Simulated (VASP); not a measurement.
# BN: convergence, molecular dynamics at constant energy

BN, P6_3/mmc (no. 194), 16 atoms in the cell. PBE, molecular dynamics; PAW potentials N, B (PBE set). VASP 6.6.1.

Wanted: spread of the conserved energy within 1 meV/atom; rise of the mean potential energy above the start within 2 meV/atom; mean pressure within 0.5 GPa.

Ensemble: NVE; Temperature set (K): 600.

POSCAR:
```
BN
1.0
    4.9964800000      0.0000000000      0.0000000000
    0.0000000000      4.3270786096      0.0000000000
    0.0000000000      0.0000000000      6.6357000000
N B
8 8
Direct
    0.2500000000      0.1666666666      0.2500000000
    0.7500000001      0.1666666666      0.2500000000
    0.0000000001      0.6666666666      0.2500000000
    0.5000000001      0.6666666666      0.2500000000
    0.0000000000      0.3333333333      0.7500000000
    0.5000000000      0.3333333333      0.7500000000
    0.2500000000      0.8333333333      0.7500000000
    0.7500000000      0.8333333333      0.7500000000
    0.2500000000      0.1666666666      0.7500000000
    0.7500000001      0.1666666666      0.7500000000
    0.0000000001      0.6666666666      0.7500000000
    0.5000000001      0.6666666666      0.7500000000
    0.0000000000      0.3333333333      0.2500000000
    0.5000000000      0.3333333333      0.2500000000
    0.2500000000      0.8333333333      0.2500000000
    0.7500000000      0.8333333333      0.2500000000
```

The series start from Time step (fs): 1; Electronic threshold (eV): 1e-5; Cutoff (eV): 400; k mesh: 2 × 2 × 2; Precision and projection: Accurate, reciprocal space; Electronic algorithm: Normal; Extrapolation between steps: IWAVPR 12, NELMIN 4. Each series keeps the choices made before it, and each single choice may use up half of a tolerance.

## Time step (fs)

| Time step (fs) | Spread of the conserved energy (meV/atom) | Rise of the mean potential energy above the start (meV/atom) | Mean pressure (GPa) | Time (s) |
|---|---|---|---|---|
| 3 | 5.2 | 34.9 | 1.06 | 52 |
| 2 | 2.1 | 33.7 | 0.96 | 64 |
| 1.5 | 1.1 | 33.3 | 0.93 | 75 |
| 1 | 0.5 | 33.2 | 0.91 | 127 |
| 0.5 (reference) | 0.1 | 33.2 | 0.89 | 214 |

## Electronic threshold (eV)

| Electronic threshold (eV) | Spread of the conserved energy (meV/atom) | Rise of the mean potential energy above the start (meV/atom) | Mean pressure (GPa) | Time (s) |
|---|---|---|---|---|
| 0.001 | 0.5 | 33.2 | 0.91 | 123 |
| 0.0001 | 0.5 | 33.2 | 0.91 | 143 |
| 1e-5 | 0.5 | 33.2 | 0.91 | 127 |
| 1e-6 | 0.5 | 33.2 | 0.91 | 128 |
| 1e-7 (reference) | 0.5 | 33.2 | 0.91 | 165 |

## Cutoff (eV)

| Cutoff (eV) | Spread of the conserved energy (meV/atom) | Rise of the mean potential energy above the start (meV/atom) | Mean pressure (GPa) | Time (s) |
|---|---|---|---|---|
| 300 | 0.5 | 32.9 | -19.16 | 62 |
| 360 | 0.5 | 33.2 | -4.11 | 94 |
| 400 | 0.5 | 33.2 | 0.91 | 123 |
| 460 | 0.5 | 33.3 | 4.46 | 112 |
| 520 | 0.5 | 33.3 | 5.10 | 151 |
| 580 (reference) | 0.5 | 33.3 | 4.98 | 191 |

## k mesh

| k mesh | Spread of the conserved energy (meV/atom) | Rise of the mean potential energy above the start (meV/atom) | Mean pressure (GPa) | Time (s) |
|---|---|---|---|---|
| 1 × 1 × 1 | 0.4 | 19.8 | 9.75 | 56 |
| 2 × 2 × 2 | 0.5 | 33.3 | 5.10 | 151 |
| 3 × 3 × 3 | 0.5 | 33.7 | 5.29 | 274 |
| 4 × 4 × 4 (reference) | 0.5 | 33.6 | 5.26 | 439 |

## Precision and projection

| Precision and projection | Spread of the conserved energy (meV/atom) | Rise of the mean potential energy above the start (meV/atom) | Mean pressure (GPa) | Time (s) |
|---|---|---|---|---|
| Accurate, reciprocal space | 0.5 | 33.3 | 5.10 | 151 |
| Accurate, Auto | 0.5 | 33.3 | 5.10 | 182 |
| Normal, Auto | 0.5 | 33.4 | 5.12 | 108 |
| Single, Auto | 0.5 | 33.2 | 5.12 | 140 |
| Low, On | 0.6 | 32.4 | 5.10 | 69 |

## Electronic algorithm

| Electronic algorithm | Spread of the conserved energy (meV/atom) | Rise of the mean potential energy above the start (meV/atom) | Mean pressure (GPa) | Time (s) |
|---|---|---|---|---|
| Normal | 0.6 | 32.4 | 5.10 | 69 |
| Fast | 0.5 | 32.5 | 5.08 | 72 |
| VeryFast | 0.5 | 32.4 | 5.10 | 70 |
| All | 0.5 | 32.4 | 5.09 | 88 |

## Extrapolation between steps

| Extrapolation between steps | Spread of the conserved energy (meV/atom) | Rise of the mean potential energy above the start (meV/atom) | Mean pressure (GPa) | Time (s) |
|---|---|---|---|---|
| IWAVPR 12, NELMIN 4 | 0.6 | 32.4 | 5.10 | 69 |
| NELMIN 2 | 0.5 | 32.4 | 5.10 | 56 |
| MAXMIX 40 | 0.6 | 32.4 | 5.10 | 76 |
| IWAVPR 11 | 2.0 | 32.1 | 5.10 | 80 |
| IWAVPR 0 | 1.9 | 32.0 | 5.10 | 96 |
| IWAVPR 13 | 0.8 | 32.3 | 5.10 | 80 |

## Question

The rows run from the loosest to the tightest. For each series: choose the loosest value from which every tighter one stays within half of the tolerance; for a choice without an order, such as the algorithm, keep the first row unless others stay within half of the tolerance and are at least 30 % faster, and then take the fastest.

## Answer

- Time step (fs): 1
- Electronic threshold (eV): 0.001
- Cutoff (eV): 520
- k mesh: 2 × 2 × 2
- Precision and projection: Low, On
- Electronic algorithm: Normal
- Extrapolation between steps: IWAVPR 12, NELMIN 4

## All choices together

| Input | Spread of the conserved energy (meV/atom) | Rise of the mean potential energy above the start (meV/atom) | Mean pressure (GPa) | Time (s) |
|---|---|---|---|---|
| defaults with a 3 fs step (naive) | 5.7 | 30.8 | 6.93 | 17 |
| chosen settings | 0.6 | 32.4 | 5.10 | 69 |
| reference settings throughout | 0.1 | 33.6 | 5.11 | 1878 |

The tolerance is met.

## The input

INCAR:
```
SYSTEM = BN
GGA = PE
PREC = Low
ENCUT = 520
EDIFF = 0.001
NELMIN = 4
NELM = 60
ALGO = Normal
LREAL = On
LASPH = .True.
ISMEAR = 0
SIGMA = 0.05
ISYM = 0
LWAVE = .False.
LCHARG = .False.
IBRION = 0
NSW = 40
POTIM = 1.0
TEBEG = 600
MDALGO = 1
ANDERSEN_PROB = 0.0
ISIF = 2
RANDOM_SEED = 253431 0 0
KPAR = 4
```

KPOINTS:
```
Automatic mesh
0
Monkhorst-Pack
  2 2 2
  0 0 0
```

Commands:
```
cat potpaw_PBE.64/N/POTCAR potpaw_PBE.64/B/POTCAR > POTCAR
mpirun -np 4 vasp_std > vasp.out
```

Limits: 40 fs of 16 atoms are too short for converged averages; the cell is only 4.3 Å across, so each atom moves in step with near copies of itself.

The chosen input took VASP 6.6.1 69 s on 4 cores (Intel Xeon Platinum 8559C (Emerald Rapids)), a shared host.

## An input that fails: time step far too long

It runs to its end, but gives no usable result.

Changed tags against the starting input:
```
- NSW = 40
- POTIM = 1.0
+ NSW = 20
+ POTIM = 8.0
```
